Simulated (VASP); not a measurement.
# YbCdNi4 (F-43m) in VASP: single point with PBE

Aim: the single point of YbCdNi4 with PBE.

Everything below comes from runs of VASP 6.6.1. Logs are shortened: lines on timing, memory, paths and dates and some standing lists are left out, and cuts for length are marked.

## Step 1: Starting point

It takes space group F-43m (No. 216, cubic). The conventional cell has a = 6.942 Å, b = 6.942 Å, c = 6.942 Å, α = 90.00°, β = 90.00°, γ = 90.00°. Around Ni (site symmetry 3m) lie 6 Ni at 2.44 to 2.47 Å. Cd (site symmetry -43m) is surrounded by 12 Ni at 2.88 Å and 4 Yb at 3.01 Å. Around Yb (site symmetry -43m) lie 12 Ni at 2.88 Å and 4 Cd at 3.01 Å.

The cell was built by a generator and needn't be a form met in nature.

## Step 2: Single point, PBE, collinear spin, typed start

File INCAR:

```
PREC = Accurate ; ENCUT = 520
EDIFF = 1E-7 ; ISMEAR = -1
SIGMA = 0.1 ; LREAL = F
LASPH = T ; NELM = 150
ALGO = Normal ; ISIF = 2
LWAVE = F ; LCHARG = F
ISPIN = 2 ; MAGMOM = 2 2 2 2 0 1
LORBIT = 11 ; LMAXMIX = 6
GGA = PE ; NBANDS = 51
```

File KPOINTS:

```
Automatic mesh
0
Gamma
  6 6 6
```

File POSCAR:

```
YbCdNi4
1.0
    0.0000000000      3.4709249200      3.4709249200
    3.4709249200      0.0000000000      3.4709249200
    3.4709249200      3.4709249200      0.0000000000
Ni Cd Yb
4 1 1
Direct
    0.3741300000      0.3741300000      0.3741300000
    0.8776100000      0.3741300000      0.3741300000
    0.3741300000      0.3741300000      0.8776100000
    0.3741300000      0.8776100000      0.3741300000
    0.0000000000      0.0000000000      0.0000000000
    0.7500000000      0.7500000000      0.7500000000
```

Potentials or basis: VASP PAW PBE potentials, release 64 (Ni, Cd, Yb).

Launch:

```bash
> cat potpaw_PBE.64/Ni/POTCAR potpaw_PBE.64/Cd/POTCAR potpaw_PBE.64/Yb/POTCAR > POTCAR
> mpirun -np 1 vasp_std > vasp.out
```

OUTCAR:

```text
PREC = Accurate
   ENCUT = 520
   EDIFF = 1E-7
   ISMEAR = -1
   LREAL = F
   LASPH = T
   NELM = 150
   ISIF = 2
   ISPIN = 2
   LORBIT = 11
   GGA = PE

 ion  position               nearest neighbor table
   1  0.374  0.374  0.374-   2 2.44   3 2.44   4 2.44   2 2.47   4 2.47   3 2.47   5 2.88   5 2.88
                             5 2.88   6 2.88   6 2.88   6 2.88
   2  0.878  0.374  0.374-   1 2.44   3 2.44   4 2.44   4 2.47   3 2.47   1 2.47   5 2.88   5 2.88
                             5 2.88   6 2.88   6 2.88   6 2.88
   3  0.374  0.374  0.878-   1 2.44   2 2.44   4 2.44   4 2.47   2 2.47   1 2.47   5 2.88   5 2.88
                             5 2.88   6 2.88   6 2.88   6 2.88
   4  0.374  0.878  0.374-   1 2.44   2 2.44   3 2.44   2 2.47   3 2.47   1 2.47   5 2.88   5 2.88
                             5 2.88   6 2.88   6 2.88   6 2.88
   5  0.000  0.000  0.000-   2 2.88   3 2.88   4 2.88   1 2.88   2 2.88   4 2.88   1 2.88   2 2.88
                             3 2.88   1 2.88   3 2.88   4 2.88   6 3.01   6 3.01   6 3.01   6 3.01
   6  0.750  0.750  0.750-   1 2.88   3 2.88   4 2.88   1 2.88   2 2.88   3 2.88   1 2.88   2 2.88
                             4 2.88   2 2.88   3 2.88   4 2.88   5 3.01   5 3.01   5 3.01   5 3.01

  LATTYP: Found a face centered cubic cell.
 ALAT       =     6.9418498400

  Lattice vectors:

 A1 = (   0.0000000000,   3.4709249200,   3.4709249200)
 A2 = (   3.4709249200,   0.0000000000,   3.4709249200)
 A3 = (   3.4709249200,   3.4709249200,   0.0000000000)

Analysis of symmetry for initial positions (statically):
=====================================================================
 Subroutine PRICEL returns:
 Original cell was already a primitive cell.

 Routine SETGRP: Setting up the symmetry group for a
 face centered cubic supercell.

 Subroutine GETGRP returns: Found 24 space group operations
 (whereof 24 operations were pure point group operations)
 out of a pool of 48 trial point group operations.

The static configuration has the point symmetry T_d .

Analysis of symmetry for dynamics (positions and initial velocities):
=====================================================================
 Subroutine PRICEL returns:
 Original cell was already a primitive cell.

 Routine SETGRP: Setting up the symmetry group for a
 face centered cubic supercell.

 Subroutine GETGRP returns: Found 24 space group operations
 (whereof 24 operations were pure point group operations)
 out of a pool of 48 trial point group operations.

The dynamic configuration has the point symmetry T_d .

Analysis of structural, dynamic, and magnetic symmetry:
=====================================================================
 Subroutine PRICEL returns:
 Original cell was already a primitive cell.

 Routine SETGRP: Setting up the symmetry group for a
 face centered cubic supercell.

 Subroutine GETGRP returns: Found 24 space group operations
 (whereof 24 operations were pure point group operations)
 out of a pool of 48 trial point group operations.

The overall configuration has the point symmetry T_d .

 Subroutine INISYM returns: Found 24 space group operations
 (whereof 24 operations are pure point group operations),
 and found     1 'primitive' translations

----------------------------------------------------------------------------------------

                                     Primitive cell

  volume of cell :      83.6307

  direct lattice vectors                    reciprocal lattice vectors
     0.000000000  3.470924920  3.470924920    -0.144053822  0.144053822  0.144053822
     3.470924920  0.000000000  3.470924920     0.144053822 -0.144053822  0.144053822
     3.470924920  3.470924920  0.000000000     0.144053822  0.144053822 -0.144053822

  length of vectors
     4.908629096  4.908629096  4.908629096     0.249508538  0.249508538  0.249508538

  position of ions in fractional coordinates (direct lattice)
     0.374130000  0.374130000  0.374130000
     0.877610000  0.374130000  0.374130000
     0.374130000  0.374130000  0.877610000
     0.374130000  0.877610000  0.374130000
     0.000000000  0.000000000  0.000000000
     0.750000000  0.750000000  0.750000000

  ion indices of the primitive-cell ions
   primitive index   ion index
                 1           1
[... 53 lines left out ...]
   dimension x,y,z NGX =    40 NGY =   40 NGZ =   40
   dimension x,y,z NGXF=    80 NGYF=   80 NGZF=   80
   ions per type =               4   1   1
   NGX,Y,Z   is equivalent  to a cutoff of  13.55, 13.55, 13.55 a.u.
   NGXF,Y,Z  is equivalent  to a cutoff of  27.09, 27.09, 27.09 a.u.
 SYSTEM =  unknown system
   PREC   = accura    normal or accurate (medium, high low for compatibility)
   ISTART =      0    job   : 0-new  1-cont  2-samecut
   ICHARG =      2    charge: 1-file 2-atom 10-const
   ISPIN  =      2    spin polarized calculation?
   LNONCOLLINEAR =      F non collinear calculations
   LSORBIT =      F    spin-orbit coupling
   LASPH  =      T    aspherical Exc in radial PAW
   ENCUT  =  520.0 eV  38.22 Ry    6.18 a.u.   9.13  9.13  9.13*2*pi/ulx,y,z
   NELM   =    150;   NELMIN=  2; NELMDL= -5     # of ELM steps
   EDIFF  = 0.1E-06   stopping-criterion for ELM
   LREAL  =      F    real-space projection
   EDIFFG = 0.1E-05   stopping-criterion for IOM
   NSW    =      0    number of steps for IOM
   IBRION =     -1    ionic relax: 0-MD 1-quasi-New 2-CG
   NFREE  =      0    steps in history (QN), initial steepest desc. (CG)
   ISIF   =      2    stress and relaxation
   ISYM   =      2    0-nonsym 1-usesym 2-fastsym
   POTIM  = 0.5000    time-step for ionic-motion
   TEBEG  =    0.0;   TEEND  =   0.0 temperature during run
   PSTRESS=    0.0 pullay stress
   NELECT =      76.0000    total number of electrons
   NUPDOWN=      -1.0000    fix difference up-down
   EMIN   =  10.00;   EMAX   =-10.00  energy-range for DOS
   EFERMI =   0.00;   METHOD = LEGACY
   ISMEAR =    -1;   SIGMA  =   0.10  broadening in eV -4-tet -1-fermi 0-gaus
   EFERMI_NEDOS =   21; number of points for ismear=-14 and -15
   IALGO  =     38    algorithm
   IMIX   =      4    mixing-type and parameters
     AMIX     =   0.40;   BMIX     =  1.00
     AMIX_MAG =   1.60;   BMIX_MAG =  1.00
  volume/ion in A,a.u.               =      13.94        94.06
  Fermi-wavevector in a.u.,A,eV,Ry     =   1.585711  2.996560 34.211585  2.514481
  Thomas-Fermi vector in A             =   2.685134
   LORBIT       =     11    0 simple, 1 ext, 2 COOP (PROOUT), +10 PAW based schemes
   GGA     = PE    functional components
   LHFCALC =     F    Hartree Fock is set to
   AEXX    =    0.0000 exact exchange contribution
   IVDW    =     0    specifies the selected vdW correction
   LEPSILON=     F    determine dielectric tensor
   LRPA    =     F    only Hartree local field effects (RPA)
 spin polarized calculation
  energy-cutoff  :      520.00
  volume of cell :       83.63
 maximum number of plane-waves:      2285
 NGX is ok and might be reduce to    40
   NGX = 19   NGY = 19   NGZ = 19

 number of electron      75.9999990 magnetization       0.1655551

 number of electron      75.9999989 magnetization      -0.1776680

 Free energy of the ion-electron system (eV)
  ---------------------------------------------------
  ext. energy  EPLUGINS =         0.00000000
  ---------------------------------------------------
  free energy    TOTEN  =       -27.73597173 eV

  energy without entropy =      -27.41267596  energy(sigma->0) =      -27.57432384

 E-fermi :   6.2916     XC(G=0): -12.6312

 val. band max:        6.2900996391   @ k =  -0.3333   0.1667   0.0000
 cond. band min:       6.3128283070   @ k =  -0.1667   0.1667   0.0000
 fundamental gap:      0.0227286679
 Fermi energy:         6.2916290882

 spin component 1

 k-point     1 :       0.0000    0.0000    0.0000
  band No.  band energies     occupation
      1     -44.8110      1.00000
      2     -17.1119      1.00000
      3     -17.1119      1.00000
      4     -17.1119      1.00000
      5      -2.2724      1.00000
      6      -2.2724      1.00000
[... 837 lines left out ...]
     49      15.8211      0.00000
     50      15.9019      0.00000
 Fermi energy:         6.2916290882

 spin component 2

 k-point     1 :       0.0000    0.0000    0.0000
  band No.  band energies     occupation
      1     -44.8563      1.00000
      2     -17.1416      1.00000
      3     -17.1416      1.00000
      4     -17.1416      1.00000
      5      -2.2722      1.00000
      6      -2.2722      1.00000
[... 837 lines left out ...]
     49      15.8180      0.00000
     50      15.8963      0.00000
 [bands above 50 left out]

------------------------ aborting loop because EDIFF is reached ----------------------------------------

  FORCE on cell =-STRESS in cart. coord.  units (eV):
  Direction    XX          YY          ZZ          XY          YZ          ZX
  --------------------------------------------------------------------------------------
  -------------------------------------------------------------------------------------
  Total        2.7095136      2.7095136      2.7095136      0.0000000      0.0000000     -0.0000000
  in kB       51.9082347     51.9082347     51.9082347      0.0000000      0.0000000     -0.0000000
  external PRESSURE =      51.9082347 kB  Pullay stress =       0.0000000 kB

 VOLUME and BASIS-vectors are now :
 -----------------------------------------------------------------------------
  energy-cutoff  :      520.00
  volume of cell :       83.63
      direct lattice vectors                 reciprocal lattice vectors
     0.000000000  3.470924920  3.470924920    -0.144053822  0.144053822  0.144053822
     3.470924920  0.000000000  3.470924920     0.144053822 -0.144053822  0.144053822
     3.470924920  3.470924920  0.000000000     0.144053822  0.144053822 -0.144053822

 POSITION                                       TOTAL-FORCE (eV/Angst)
 -----------------------------------------------------------------------------------
      2.59715      2.59715      2.59715         0.048807      0.048807      0.048807
      2.59715      4.34470      4.34470         0.048807     -0.048807     -0.048807
      4.34470      4.34470      2.59715        -0.048807     -0.048807      0.048807
      4.34470      2.59715      4.34470        -0.048807      0.048807     -0.048807
      0.00000      0.00000      0.00000         0.000000      0.000000      0.000000
      5.20639      5.20639      5.20639         0.000000      0.000000      0.000000
 -----------------------------------------------------------------------------------
    total drift:                                0.000001      0.000001      0.000001

  FREE ENERGIE OF THE ION-ELECTRON SYSTEM (eV)
  ---------------------------------------------------
  free  energy   TOTEN  =       -27.7359717304 eV

  energy  without entropy=      -27.4126759557  energy(sigma->0) =      -27.57432384

 total charge

# of ion       s       p       d       f       tot
--------------------------------------------------
    1        0.518   0.434   8.364   0.000   9.317
    2        0.518   0.434   8.364   0.000   9.317
    3        0.518   0.434   8.364   0.000   9.317
    4        0.518   0.434   8.364   0.000   9.317
    5        0.545   0.394   9.474   0.000  10.413
    6        2.178   6.105   0.592  13.422  22.297
--------------------------------------------------
tot          4.796   8.235  43.524  13.422  69.977

 magnetization (x)

# of ion       s       p       d       f       tot
--------------------------------------------------
    1        0.000   0.001  -0.020   0.000  -0.019
    2        0.000   0.001  -0.020   0.000  -0.019
    3        0.000   0.001  -0.020   0.000  -0.019
    4        0.000   0.001  -0.020   0.000  -0.019
    5       -0.000   0.001   0.000   0.000   0.001
    6        0.000   0.002   0.001  -0.108  -0.105
--------------------------------------------------
tot          0.000   0.005  -0.079  -0.108  -0.182
```

It took 16 min on 1 thread of AMD EPYC 7R43 (Zen 3), shared host; peak memory 0.37 GiB.

What came out:

```yaml
Free_energy: -27.7360 eV
Pressure: 5.2 GPa
Largest_force: 0.085 eV/Å
Band_gap_on_the_k_mesh: none (metal or under the smearing width)
Net_moment: -0.18 μB per cell
Site_moments: Ni -0.02; Cd +0.00; Yb -0.10 μB
Valence_electrons_inside_the_program's_atomic_spheres: Ni 9.32; Cd 10.41; Yb 22.30
```

Forces in eV/Å, atoms in the order of the input:
```
Ni   0.049  0.049  0.049
Ni   0.049 -0.049 -0.049
Ni  -0.049 -0.049  0.049
Ni  -0.049  0.049 -0.049
Cd   0.000  0.000  0.000
Yb   0.000  0.000  0.000
```

Levels at points of the mesh, in eV from the Fermi level:
Spin up:
```tsv
k point	band 36	band 37	band 38	band 39	band 40	band 41
(0.00, 0.00, 0.00)	0.25	0.25	0.41	0.41	0.41	0.87
(0.50, 0.00, 0.00)	-0.33	-0.32	0.25	1.05	1.22	1.22
(0.50, 0.50, 0.00)	-0.39	-0.34	-0.34	-0.10	1.39	1.39
```
Spin down:
| k point | band 35 | band 36 | band 37 | band 38 | band 39 | band 40 | band 41 | band 42 |
| --- | --- | --- | --- | --- | --- | --- | --- | --- |
| (0.00, 0.00, 0.00) | 0.22 | 0.22 | 0.22 | 0.39 | 0.39 | 0.39 | 0.86 | 2.12 |
| (0.50, 0.00, 0.00) | -0.40 | -0.40 | -0.39 | 0.22 | 1.03 | 1.21 | 1.21 | 3.24 |
| (0.50, 0.50, 0.00) | -0.48 | -0.47 | -0.42 | -0.42 | -0.13 | 1.37 | 1.37 | 1.50 |

Caveat: spin-orbit coupling is left out, which moves the levels of the heavy elements; without U or exact exchange the f levels are misplaced, which can shift volumes.
